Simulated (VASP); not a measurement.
The cell holds one Ba (bcc) (110) slab, with vacuum along c, ions free to move until forces fall under 0.03 eV/Å, no reconstruction beyond this cell, dipole correction on.

Given:

```xyz
3
Lattice="4.3537 0.0000 0.0000 -1.4512 4.1047 0.0000 0.0000 0.0000 25.6857" Properties=species:S:1:pos:R:3 pbc="T T T"
Ba     1.4512     2.0523     9.3421
Ba     0.0000     0.0000    12.8428
Ba     1.4512     2.0523    16.3435
```

These are PBE GGA, VASP's PBE PAW potentials (set 64) (plane waves; VASP 6.6.1) values and carry that method's errors. Settings: 400 eV cut-off, 7×7×1 Γ-centred mesh, first-order Methfessel-Paxton smearing of 0.10 eV, potentials Ba_sv.

Slab and bulk use different k-meshes, so the surface energy is good to a few per cent at best. Unless said otherwise, spin-orbit coupling is left out, though it shifts the bands of the heavy elements here.

### Question
Predict its surface energy, work function, band gap (on the k-mesh).

### Answer

```yaml
surface_energy: 0.31 J/m^2
work_function: 2.44 eV
band gap (on the k-mesh): none (metal, semimetal or under 0.01 eV)
```

The cell is a thin slab with vacuum, built from Ba (bcc): (110) face.
